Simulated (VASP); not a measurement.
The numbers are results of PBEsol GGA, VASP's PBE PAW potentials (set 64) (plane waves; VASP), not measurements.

The input files of a VASP run:

POSCAR:
```
SrSe
1
    0.0000000000     3.1019171538     3.1019171538
    3.1019171538     0.0000000000     3.1019171538
    3.1019171538     3.1019171538     0.0000000000
Sr Se
1 1
Direct
  0.0000000000   0.0000000000   0.0000000000
  0.5000000000   0.5000000000   0.5000000000
```

INCAR:
```
ALGO=Normal
EDIFF=1E-7
ENCUT=400
GGA=PS
ICHARG=11
ISMEAR=0
LASPH=.True.
LCHARG=.False.
LMAXMIX=4
LORBIT=11
LREAL=.False.
LWAVE=.False.
NELM=100
PREC=Accurate
SIGMA=0.05
SYSTEM=SrSe
```

KPOINTS:
```
k-points along high-symmetry lines
15
Line-mode
Reciprocal
  0.000000   0.000000   0.000000 ! GAMMA
  0.500000   0.000000   0.500000 ! X

  0.500000   0.000000   0.500000 ! X
  0.625000   0.250000   0.625000 ! U

  0.375000   0.375000   0.750000 ! K
  0.000000   0.000000   0.000000 ! GAMMA

  0.000000   0.000000   0.000000 ! GAMMA
  0.500000   0.500000   0.500000 ! L

  0.500000   0.500000   0.500000 ! L
  0.500000   0.250000   0.750000 ! W

  0.500000   0.250000   0.750000 ! W
  0.500000   0.000000   0.500000 ! X
```

POTCAR, in this order: Sr_sv Se (PBE.64 set). Program: vasp_std. Read from the step before: CHGCAR.

The resulting files:

OSZICAR:
```
       N       E                     dE             d eps       ncg     rms          rms(c)
DAV:   1     0.617952166374E+02    0.61795E+02   -0.64488E+03  2160   0.972E+02
DAV:   2    -0.475093138602E+01   -0.66546E+02   -0.61775E+02  2664   0.192E+02
DAV:   3    -0.847336888174E+01   -0.37224E+01   -0.36486E+01  3060   0.409E+01
DAV:   4    -0.860145609156E+01   -0.12809E+00   -0.12793E+00  3044   0.714E+00
DAV:   5    -0.860389557880E+01   -0.24395E-02   -0.24393E-02  3016   0.884E-01
DAV:   6    -0.860392563323E+01   -0.30054E-04   -0.30054E-04  2984   0.864E-02
DAV:   7    -0.860392585590E+01   -0.22268E-06   -0.22268E-06  2956   0.824E-03
DAV:   8    -0.860392585749E+01   -0.15868E-08   -0.15986E-08  1928   0.807E-04
   1 F= -.86039259E+01 E0= -.86039259E+01  d E =-.926940E-17
```

**OUTCAR**
```
 val. band max:        1.6339964550   @ k =   0.0000   0.0000   0.0000

 cond. band min:       3.6574783025   @ k =   0.5000   0.0000   0.5000



 k-point     1 :       0.0000    0.0000    0.0000
  band No.  band energies     occupation
      1     -32.1644      2.00000
      2     -14.1634      2.00000
      3     -14.1634      2.00000
      4     -14.1634      2.00000
      5      -9.7307      2.00000
      6       1.6340      2.00000
      7       1.6340      2.00000
      8       1.6340      2.00000
      9       4.5390      0.00000
     10       5.5466      0.00000
     11       5.5466      0.00000
     12       5.5466      0.00000

 k-point     2 :       0.0357    0.0000    0.0357
  band No.  band energies     occupation
      1     -32.1642      2.00000
      2     -14.1680      2.00000
      3     -14.1643      2.00000
      4     -14.1643      2.00000
      5      -9.7187      2.00000
      6       1.5211      2.00000
      7       1.6177      2.00000
      8       1.6177      2.00000
      9       4.6316      0.00000
     10       5.5061      0.00000
     11       5.5989      0.00000
     12       5.5989      0.00000

 k-point     3 :       0.0714    0.0000    0.0714
  band No.  band energies     occupation
      1     -32.1636      2.00000
      2     -14.1812      2.00000
      3     -14.1671      2.00000
      4     -14.1671      2.00000
      5      -9.6845      2.00000
      6       1.2385      2.00000
      7       1.5721      2.00000
      8       1.5721      2.00000
      9       4.8468      0.00000
     10       5.3924      0.00000
     11       5.7519      0.00000
     12       5.7519      0.00000

 k-point     4 :       0.1071    0.0000    0.1071
  band No.  band energies     occupation
      1     -32.1625      2.00000
      2     -14.2013      2.00000
      3     -14.1716      2.00000
      4     -14.1716      2.00000
      5      -9.6327      2.00000
      6       0.8855      2.00000
      7       1.5057      2.00000
...
```

The density is held fixed in this step, so its total energy and stress have no physical meaning.

The compound is SrSe in the rock salt structure. It was relaxed first.
